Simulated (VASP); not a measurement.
**CrSe (space group P6_3/mmc): computed properties**

Computed with LDA (Ceperley-Alder, Perdew-Zunger), VASP's LDA PAW potentials (set 64) (plane waves; VASP 6.6.1).

* **space group**: P6_3/mmc (194)
* **cell**: a = 3.5544 Å, b = 3.5544 Å, c = 5.5684 Å, α = 90.00°, β = 90.00°, γ = 120.00°
* **volume per atom**: 15.23 Å³/atom
* **band gap (over mesh and band path)**: none (metal, semimetal or under 0.01 eV)
* **cell moment**: 4.88 μB
* **band gap with spin-orbit coupling**: none (metallic)
* **density**: 7.14 g/cm³

```xyz
4
Lattice="3.5544 0.0000 0.0000 -1.7772 3.0782 0.0000 0.0000 0.0000 5.5684" Properties=species:S:1:pos:R:3 pbc="T T T"
Cr     0.0000     0.0000     2.7842
Cr     0.0000     0.0000     0.0000
Se     1.7772     1.0261     4.1763
Se     0.0000     2.0521     1.3921
```

The run has a spin-polarised start. The two Cr moments end parallel (2.31 μB each). Other spin orders were not tried in this run.

The structure comes from a computed database's CrSe entry (P6_3/mmc); how it stands against other phases isn't given here. It was relaxed first, which changed the volume by -20 %. Symmetry was kept, so distortions that lower it aren't found.
